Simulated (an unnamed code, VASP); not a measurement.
# Cross-check of Ga14Ge17O55 (amorphous 29Ga2O3-71GeO2 (mol %)) between VASP and the unnamed code, part 3 of 3

Wanted: the spread between two codes on one cell, functional and k mesh. Of the first pair: The structure shown is the start of the unnamed-code relaxation below; VASP solves that cell, so the two are compared at the walk's first step.

VASP 6.6.1 and the unnamed code.

So far. Step 3 (VASP: single point, PBE, start cell, pair 1): The run ends at a pressure of -4.19 GPa, with forces up to 0.43 eV/Å. Step 6 (VASP: single point, PBE, relaxed atoms in a fixed cell …): The run ends at a pressure of -1.86 GPa, with forces up to 0.073 eV/Å.

## (8) the unnamed code: relaxation, PBE

Level of this step: the unnamed code beside VASP: Kohn-Sham DFT, plane waves, PBE (unnamed code).

The two programs are compared at the cell with which this relaxation starts, whose forces are those of its first step. The cell compared in this pair holds 1028.54 Å³, against 1127.01 Å³ for the pair before.

The structure compared here is the start of the unnamed-code relaxation; VASP solves that cell, so the two are compared at the walk's first step.

The input, input.yaml:

```yaml
crystal:
  lattice:
    - [10.22081, 0.04759, -0.02483]
    - [0.04759, 10.0775, 0.15795]
    - [-0.02483, 0.15795, 9.98855]
  atoms:
    - { symbol: Ga, position: [0.23096, 0.45353, 0.78939] }
    - { symbol: Ga, position: [0.56174, 0.98442, 0.91079] }
    - { symbol: Ga, position: [0.28392, 0.56841, 0.45395] }
    - { symbol: Ga, position: [0.18912, 0.47464, 0.13784] }
    - { symbol: Ga, position: [0.89664, 0.39794, 0.23787] }
    - { symbol: Ga, position: [0.6392, 0.76246, 0.10247] }
    - { symbol: Ga, position: [0.96741, 0.6251, 0.43814] }
    - { symbol: Ga, position: [0.41774, 0.71945, 0.89643] }
    - { symbol: Ga, position: [0.96037, 0.35663, 0.59881] }
    - { symbol: Ga, position: [0.63824, 0.48501, 0.89102] }
    - { symbol: Ga, position: [0.57855, 0.67042, 0.41511] }
    - { symbol: Ga, position: [0.45736, 0.53939, 0.14481] }
    - { symbol: Ga, position: [0.77674, 0.62547, 0.67257] }
    - { symbol: Ga, position: [0.45806, 0.22264, 0.7526] }
    - { symbol: Ge, position: [0.77675, 0.87386, 0.44068] }
    - { symbol: Ge, position: [0.14196, 0.04537, 0.97947] }
    - { symbol: Ge, position: [0.66061, 0.24106, 0.14251] }
    - { symbol: Ge, position: [0.39382, 0.16549, 0.45016] }
    - { symbol: Ge, position: [0.36819, 0.24071, 0.02109] }
    - { symbol: Ge, position: [0.92115, 0.66831, 0.11291] }
    - { symbol: Ge, position: [0.86856, 0.16108, 0.99005] }
    - { symbol: Ge, position: [0.21478, 0.77819, 0.1391] }
    - { symbol: Ge, position: [0.10242, 0.24067, 0.36233] }
    - { symbol: Ge, position: [0.54661, 0.01181, 0.25264] }
    - { symbol: Ge, position: [0.8492, 0.85414, 0.85435] }
    - { symbol: Ge, position: [0.09646, 0.92554, 0.39552] }
    - { symbol: Ge, position: [0.66927, 0.3407, 0.47125] }
    - { symbol: Ge, position: [0.75518, 0.09594, 0.66795] }
    - { symbol: Ge, position: [0.17845, 0.08401, 0.64785] }
    - { symbol: Ge, position: [0.96552, 0.44784, 0.89565] }
    - { symbol: Ge, position: [0.47345, 0.53166, 0.65488] }
    - { symbol: O, position: [0.90077, 0.57472, 0.28211] }
    - { symbol: O, position: [0.80278, 0.77841, 0.16633] }
    - { symbol: O, position: [0.16298, 0.94154, 0.55402] }
    - { symbol: O, position: [0.05442, 0.44144, 0.73083] }
    - { symbol: O, position: [0.41512, 0.02109, 0.36662] }
    - { symbol: O, position: [0.79894, 0.01932, 0.52181] }
    - { symbol: O, position: [0.95465, 0.75474, 0.95188] }
    - { symbol: O, position: [0.52967, 0.91467, 0.1101] }
    - { symbol: O, position: [0.939, 0.27504, 0.88015] }
    - { symbol: O, position: [0.70013, 0.13326, 0.99267] }
    - { symbol: O, position: [0.54367, 0.38415, 0.75737] }
    - { symbol: O, position: [0.9804, 0.03634, 0.03377] }
    - { symbol: O, position: [0.54041, 0.23132, 0.50013] }
    - { symbol: O, position: [0.85896, 0.03318, 0.79927] }
    - { symbol: O, position: [0.27222, 0.26407, 0.37863] }
    - { symbol: O, position: [0.43986, 0.87983, 0.83628] }
    - { symbol: O, position: [0.13033, 0.6418, 0.48722] }
    - { symbol: O, position: [0.30558, 0.29483, 0.84171] }
    - { symbol: O, position: [0.55898, 0.62812, 0.99148] }
    - { symbol: O, position: [0.34082, 0.68579, 0.07074] }
    - { symbol: O, position: [0.13801, 0.04901, 0.80722] }
    - { symbol: O, position: [0.20167, 0.88774, 0.00681] }
    - { symbol: O, position: [0.96723, 0.33735, 0.41301] }
    - { symbol: O, position: [0.87483, 0.52056, 0.55921] }
    - { symbol: O, position: [0.69613, 0.85661, 0.92921] }
    - { symbol: O, position: [0.57054, 0.63979, 0.24024] }
    - { symbol: O, position: [0.60494, 0.61998, 0.73509] }
    - { symbol: O, position: [0.12924, 0.48325, 0.95326] }
    - { symbol: O, position: [0.30891, 0.53243, 0.2773] }
    - { symbol: O, position: [0.35098, 0.40917, 0.0712] }
    - { symbol: O, position: [0.22536, 0.15824, 0.07157] }
    - { symbol: O, position: [0.09495, 0.65573, 0.15441] }
    - { symbol: O, position: [0.32597, 0.44597, 0.59802] }
    - { symbol: O, position: [0.8974, 0.5027, 0.05705] }
    - { symbol: O, position: [0.8434, 0.25571, 0.13675] }
    - { symbol: O, position: [0.05778, 0.07942, 0.32166] }
    - { symbol: O, position: [0.48284, 0.19213, 0.162] }
    - { symbol: O, position: [0.85355, 0.78494, 0.70053] }
    - { symbol: O, position: [0.71413, 0.36323, 0.3072] }
    - { symbol: O, position: [0.59591, 0.48996, 0.51026] }
    - { symbol: O, position: [0.59995, 0.08577, 0.72955] }
    - { symbol: O, position: [0.62635, 0.87481, 0.35454] }
    - { symbol: O, position: [0.61368, 0.39243, 0.05444] }
    - { symbol: O, position: [0.08464, 0.20827, 0.57193] }
    - { symbol: O, position: [0.80999, 0.50759, 0.82435] }
    - { symbol: O, position: [0.08372, 0.34524, 0.20931] }
    - { symbol: O, position: [0.68344, 0.10887, 0.26762] }
    - { symbol: O, position: [0.43009, 0.6653, 0.51725] }
    - { symbol: O, position: [0.34604, 0.13029, 0.62165] }
    - { symbol: O, position: [0.73452, 0.71409, 0.49687] }
    - { symbol: O, position: [0.94621, 0.83016, 0.4016] }
    - { symbol: O, position: [0.21316, 0.85065, 0.29488] }
    - { symbol: O, position: [0.78357, 0.26674, 0.60366] }
    - { symbol: O, position: [0.45642, 0.13368, 0.91688] }
    - { symbol: O, position: [0.35575, 0.58979, 0.79029] }
kpoints:
  mp_grid: { grid: [1, 1, 1] }
hamiltonian:
  xc: pbe
  pseudopotentials: { kind: paw, paw: { folder: soft_1 } }
scf:
  occupations: { method: fermi_dirac, width: 0.025 }
output:
  forces: true
  eigenvalues: true
  stress: true
relax:
  f_tol: 0.05
  max_steps: 70
```

Run with:

```
> dft run input.yaml --threads 4 --pin off --max-ram 8192MiB --backend cpu --events-out ev --progress --plain --runs-dir out
```

Numbers of over 12 decimals in the logs are rounded to 6 here.

Log:

```text
[...]
Crystal: 86 atoms, lattice volume = 1028.539 Å³
Basis set: ecut = 420 eV, 20067 PW (Γ), exchange–correlation on 144×144×144 points (8 copies of the dense FFT grid, shifted against one another)
Bands: 461, of which v1, the nominal top of the filled ones, is band 375 counted from 1 (374 counted from 0)
Symmetry: 1 space group operations
[...]
k-points: 1
[...]
- { symbol: O, position: [0.798578, 0.805457, 0.187028] }
    - { symbol: O, position: [0.166222, 0.931518, 0.566493] }
    - { symbol: O, position: [0.047141, 0.452652, 0.725384] }
    - { symbol: O, position: [0.399571, 0.030000, 0.370774] }
    - { symbol: O, position: [0.812890, 0.00561807, 0.507250] }
    - { symbol: O, position: [0.956212, 0.758787, 0.966141] }
    - { symbol: O, position: [0.515932, 0.912046, 0.107555] }
[...]
- { symbol: O, position: [0.239537, 0.834349, 0.315428] }
    - { symbol: O, position: [0.786891, 0.258425, 0.607283] }
    - { symbol: O, position: [0.461700, 0.138748, 0.916702] }
    - { symbol: O, position: [0.350405, 0.594892, 0.788059] }
```

It took 2 min on 4 threads of AMD EPYC 9R14 (Zen 4), shared host; peak memory 1.8 GiB.

## (9) VASP: single point, PBE, start cell, pair 3

The same cell, functional, mesh and smearing now go to VASP, with its own data sets.

The input, INCAR:

```
SYSTEM = Ga14Ge17O55
PREC = Accurate
ENCUT = 520
EDIFF = 1E-06
NELM = 120
ISMEAR = -1
SIGMA = 0.025
LREAL = Auto
ALGO = Normal
GGA = PE
NBANDS = 440
LORBIT = 11
LWAVE = .FALSE.
LCHARG = .FALSE.
ISIF = 2
LASPH = .TRUE.
GGA_COMPAT = .FALSE.
EFERMI = MIDGAP
NCORE = 2
```

The input, POSCAR:

```
Ga14Ge17O55
1.0
   10.2208100000      0.0475900000     -0.0248300000
    0.0475900000     10.0775000000      0.1579500000
   -0.0248300000      0.1579500000      9.9885500000
Ga Ge O
14 17 55
Direct
    0.2309618586      0.4535275380      0.7893938668
    0.5617427841      0.9844214917      0.9107887230
    0.2839227709      0.5684135193      0.4539466576
    0.1891175215      0.4746443072      0.1378403992
    0.8966381676      0.3979416436      0.2378732292
    0.6392016751      0.7624604350      0.1024714049
    0.9674116298      0.6251011286      0.4381402814
    0.4177379157      0.7194471581      0.8964299877
    0.9603736377      0.3566275568      0.5988073099
    0.6382412454      0.4850100541      0.8910242420
    0.5785453163      0.6704242135      0.4151124814
    0.4573635852      0.5393858632      0.1448118436
    0.7767421218      0.6254728361      0.6725693992
    0.4580646557      0.2226372742      0.7526025487
    0.7767540030      0.8738604585      0.4406806336
    0.1419614410      0.0453720854      0.9794673283
    0.6606097282      0.2410570842      0.1425059666
    0.3938241340      0.1654929538      0.4501593366
    0.3681868875      0.2407092431      0.0210863494
    0.9211499414      0.6683133974      0.1129104877
    0.8685629639      0.1610803598      0.9900459802
    0.2147794379      0.7781897925      0.1391010603
    0.1024226949      0.2406743775      0.3623277290
    0.5466113908      0.0118067251      0.2526400217
    0.8491953823      0.8541446698      0.8543455627
    0.0964575571      0.9255407248      0.3955234627
    0.6692705541      0.3407011140      0.4712500059
    0.7551768813      0.0959422196      0.6679545047
    0.1784484962      0.0840069508      0.6478479838
    0.9655229266      0.4478375544      0.8956493177
    0.4734515943      0.5316626633      0.6548778036
    0.9007655715      0.5747231950      0.2821118661
    0.8027823064      0.7784097207      0.1663287734
    0.1629761749      0.9415367808      0.5540174464
    0.0544221579      0.4414364217      0.7308294416
    0.4151235983      0.0210902554      0.3666174082
    0.7989422745      0.0193162051      0.5218061422
    0.9546520244      0.7547426246      0.9518791428
    0.5296747192      0.9146714811      0.1101040154
    0.9390023835      0.2750378527      0.8801450862
    0.7001310409      0.1332561148      0.9926702525
    0.5436676397      0.3841528511      0.7573694205
    0.9804026393      0.0363392529      0.0337690268
    0.5404082381      0.2313159320      0.5001308483
    0.8589599952      0.0331805293      0.7992738798
    0.2722224924      0.2640675324      0.3786285114
    0.4398569039      0.8798289596      0.8362828101
    0.1303276854      0.6418001128      0.4872242426
    0.3055793796      0.2948261035      0.8417057284
    0.5589797873      0.6281214158      0.9914820160
    0.3408164131      0.6857859503      0.0707352499
    0.1380136018      0.0490132565      0.8072227935
    0.2016690783      0.8877427397      0.0068066414
    0.9672325872      0.3373490536      0.4130061022
    0.8748339671      0.5205596020      0.5592102696
    0.6961293870      0.8566114737      0.9292122591
    0.5705435646      0.6397918652      0.2402362176
    0.6049371507      0.6199755279      0.7350912249
    0.1292433204      0.4832529880      0.9532594122
    0.3089135761      0.5324334921      0.2773047594
    0.3509795514      0.4091739843      0.0712001033
    0.2253585050      0.1582406723      0.0715721038
    0.0949462729      0.6557274309      0.1544053309
    0.3259746813      0.4459667172      0.5980200838
    0.8974037322      0.5027021555      0.0570533991
    0.8433995049      0.2557144809      0.1367517315
    0.0577847749      0.0794189276      0.3216573553
    0.4828363678      0.1921343566      0.1619996101
    0.8535467306      0.7849397638      0.7005333436
    0.7141255341      0.3632342248      0.3071976304
    0.5959070576      0.4899572735      0.5102650155
    0.5999459032      0.0857669167      0.7295503123
    0.6263467510      0.8748094273      0.3545435565
    0.6136770004      0.3924283482      0.0544376854
    0.0846400001      0.2082695476      0.5719253982
    0.8099859310      0.5075908761      0.8243476753
    0.0837181509      0.3452398543      0.2093144737
    0.6834354747      0.1088666950      0.2676238501
    0.4300913402      0.6652971502      0.5172518016
    0.3460425284      0.1302943927      0.6216530164
    0.7345165138      0.7140921030      0.4968736401
    0.9462131021      0.8301600088      0.4015968982
    0.2131572427      0.8506454377      0.2948809634
    0.7835675317      0.2667389082      0.6036636520
    0.4564221772      0.1336797233      0.9168816545
    0.3557501502      0.5897934172      0.7902924254
```

The input, KPOINTS:

```
Automatic mesh
0
Gamma
1 1 1
0 0 0
```

Potentials, in the order of the species: Ga_d, Ge_d and O (PBE family, release 64).

Run with:

```
> mpirun -np 8 vasp_gam
```

Log:

```text
[... set-up lines as in an earlier step ...]
 entering main loop
       N       E                     dE             d eps       ncg     rms          rms(c)
DAV:   1     0.242303202165E+05    0.24230E+05   -0.24442E+05  1016   0.450E+03
DAV:   2     0.588391417122E+04   -0.18346E+05   -0.17052E+05   880   0.124E+03
DAV:   3     0.414513824274E+03   -0.54694E+04   -0.51348E+04  1064   0.422E+02
DAV:   4    -0.515716876908E+03   -0.93023E+03   -0.90194E+03  1048   0.188E+02
[...]
DAV:  18    -0.522581966305E+03   -0.10171E-05   -0.43406E-05  1400   0.439E-02    0.773E-03
DAV:  19    -0.522581966711E+03   -0.40598E-06   -0.10186E-05  1016   0.151E-02    0.570E-03
DAV:  20    -0.522581965912E+03    0.79893E-06   -0.31917E-06   768   0.104E-02
   1 F= -.52258197E+03 E0= -.52258197E+03  d E =-.595414E-13
```

From OUTCAR (step 9):

```text
  Total       72.5909675     69.8309392     70.5202605     -0.3337611     -0.1506125     -0.2678742
  in kB      113.0765585    108.7772013    109.8509724     -0.5199070     -0.2346124     -0.4172736
  external PRESSURE =     110.5682441 kB  Pullay stress =       0.0000000 kB

 POSITION                                       TOTAL-FORCE (eV/Angst)
[...]
9.44390      6.79660      1.21050         0.120997      0.088460      0.049873
      8.86050      1.82100      9.89300         0.105226     -0.324554     -0.153061
      2.22880      7.87440      1.50700         0.174495      0.082503      0.264052
      1.04930      2.48750      3.65460         0.101332     -0.046727      0.016463
      5.58110      0.18490      2.51180        -0.403147     -0.139208     -0.024313
      8.69890      8.78300      8.64750         0.345925      0.399145      0.153288
      1.02010      9.39420      4.09450        -0.103322     -0.325566      0.003120
      6.84500      3.53970      4.74430         0.434197     -0.154465      0.249607
      7.70650      1.10830      6.66830         0.202131      0.214937     -0.045271
      1.81180      0.95740      6.47990         0.209764     -0.144997      0.132352
      9.86750      4.70050      8.99300        -0.020270      0.297810     -0.004446
      4.84810      5.48380      6.61350         0.048333      0.115148     -0.112541
      9.22690      5.87920      2.88630        -0.308718      0.169859      0.006902
      8.23800      7.90890      1.76440         0.064083      0.685071      0.505488
[...]
-----------------------------------------------------------------------------------
    total drift:                               -0.001672      0.000964     -0.018315

  FREE ENERGIE OF THE ION-ELECTRON SYSTEM (eV)
  ---------------------------------------------------
  free  energy   TOTEN  =      -522.5819659118 eV

  energy  without entropy=     -522.5819659118  energy(sigma->0) =     -522.58196591

[... 1 part as in an earlier step ...]

[... 2 further parts left out ...]
[key lines of the parts left out:]
E-fermi :   4.0562
```

The run ends at a pressure of 11.06 GPa, with forces up to 1.1 eV/Å.

## (10) Comparison

Forces on 10 of the 86 atoms, those with the largest forces and the largest differences (eV/Å; atoms numbered as in POSCAR):

```
atom         unnamed x, y, z            VASP x, y, z
Ge29    0.242, -0.098, 0.052    0.210, -0.145, 0.132
 O33     0.016, 0.695, 0.502     0.064, 0.685, 0.505
 O36   -0.463, -0.737, 0.029   -0.447, -0.688, 0.032
 O41  -0.707, -0.354, -0.334  -0.688, -0.365, -0.351
 O43   -0.279, -0.633, 0.524   -0.274, -0.591, 0.488
 O47   -0.373, 0.424, -0.636   -0.397, 0.415, -0.661
 O56   -0.239, -0.197, 0.113   -0.154, -0.202, 0.077
 O69    0.356, 0.157, -0.741    0.363, 0.213, -0.694
 O72   -0.561, -0.174, 0.044   -0.483, -0.168, 0.003
 O78    0.914, -0.015, 0.580    0.892, -0.023, 0.576
```

The forces differ by 28 meV/Å r.m.s., which is 10.4 % of the r.m.s. force of 0.267 eV/Å (both taken over all components).

## (11) Summary of results

```json
{
 "r.m.s. force difference (single point, PBE, start cell, pair 1)": "19 meV/Å",
 "r.m.s. force difference (single point, PBE, relaxed atoms in a fixed cell, pair 2)": "21 meV/Å",
 "r.m.s. force difference (single point, PBE, start cell, pair 3)": "10 % of the r.m.s. force"
}
```

The r.m.s. force difference is 10 % of the r.m.s. force (single point, PBE, start cell, pair 3), beyond the 3 % picked in this series as the mark of a large difference. What causes the difference of the single point, PBE, start cell, pair 1 pair stays open here. What causes the difference of the single point, PBE, relaxed atoms in a fixed cell, pair 2 pair stays open here. What causes the difference of the single point, PBE, start cell, pair 3 pair stays open here. 1 further pair of this series is not shown here. Such differences can come from data sets, numerical settings and the points named under the comparisons, not from the functional's error against experiment.

[Lines on the potential files, build, host, timing and source positions are cut from VASP's logs without a mark.]

[Logs are printed without paths, hosts, clocks, repeated set-up lines and the standing remarks that a program may print on its own settings, such as how far it seeks lower states.]

[Hosts, paths, dates, database ids (printed as entryN), source tags and the programs' standing remarks are cut or masked in the printed files.]

[VASP runs that did not converge can be left out without a line of their own.]
